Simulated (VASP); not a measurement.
Elastic constants (GPa) of a crystal from PBEsol GGA, VASP's PBE PAW potentials (set 64) (VASP 6.6.1):

```tsv
	xx	yy	zz	yz	xz	xy
xx	59.6	56.6	56.6	0.0	0.0	0.0
yy	56.6	59.6	56.6	0.0	0.0	0.0
zz	56.6	56.6	59.6	0.0	0.0	0.0
yz	0.0	0.0	0.0	37.1	0.0	0.0
xz	0.0	0.0	0.0	0.0	37.1	0.0
xy	0.0	0.0	0.0	0.0	0.0	37.1
```

Finite-difference elastic constants of metals are sensitive to mesh and smearing; shear constants can be off by tens of GPa.

Problem. Work out the Voigt, Reuss and Hill moduli, Young's modulus and Poisson's ratio.

Solution. All eigenvalues are positive, but the smallest, C11 − C12 = 3.0 GPa, is within the uncertainty from mesh and smearing, so this one run doesn't settle whether the crystal is elastically stable. K_V = (C11+C22+C33+2(C12+C13+C23))/9 = (178.8 + 2×169.8)/9 = 57.6 GPa; G_V = (178.8 − 169.8 + 3×111.3)/15 = 22.9 GPa. From the compliances, K_R = 57.6 GPa and G_R = 3.5 GPa. Hill: K = 57.6 GPa, G = 13.2 GPa, E = 9KG/(3K+G) = 36.8 GPa, ν = (3K−2G)/(2(3K+G)) = 0.394. K/G = 4.36, above Pugh's 1.75; universal anisotropy A^U = 27.33. G_R, and with it the Hill G and A^U, hangs on the small C11 − C12 and is as uncertain; the moduli above follow from the table as given.

Problem. With a density of 3.13 g/cm³, what are the mean sound speeds?

Solution. v_l = √((K+4G/3)/ρ) = 4.90 km/s and v_t = √(G/ρ) = 2.05 km/s. The crystal is Sc (relaxed from the bcc structure, space group Im-3m), cubic.

The structure was generated: Sc was put into the bcc type (Im-3m), which need not be its known phase. It was relaxed first.
